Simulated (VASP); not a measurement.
Input:

```
CELL_PARAMETERS angstrom
      0.00000     2.73163     2.73163
      2.73163     0.00000     2.73163
      2.73163     2.73163     0.00000
ATOMIC_POSITIONS crystal
  Ge 0.00000 0.00000 0.00000
  Ge 0.25000 0.25000 0.25000
```

Calculation: PBEsol GGA, VASP's PBE PAW potentials (set 64) (plane waves; VASP 6.6.1). Run with 500 eV cut-off, 8×8×8 Γ-centred mesh, Gaussian smearing of 0.050 eV, potentials Ge_d.

Energy and stress use the plane-wave basis of the starting cell.

The ions, cell shape and volume at an external pressure of 20.0 GPa are relaxed. Predict the relaxed structure.

```
CELL_PARAMETERS angstrom
      0.00000     2.66568     2.66568
      2.66568     0.00000     2.66568
      2.66568     2.66568     0.00000
ATOMIC_POSITIONS crystal
  Ge 0.00000 0.00000 0.00000
  Ge 0.25000 0.25000 0.25000
```
Space group Fd-3m (227), at a tolerance of 0.03 Å.

How do energy and volume change from the first to the last step?

The energy (σ→0) changes by +130.2 meV/atom and the volume by -7.1 %, in 3 ionic steps.

The compound is Ge in the diamond structure. This run relaxes it under an external pressure of 20 GPa, from a cell already compressed to about 9.9 GPa, so the changes aren't counted from zero pressure. At 20 GPa the diamond structure is only metastable: real germanium turns into the metallic β-tin phase at lower pressure. Symmetry was kept, so distortions that lower it aren't found.
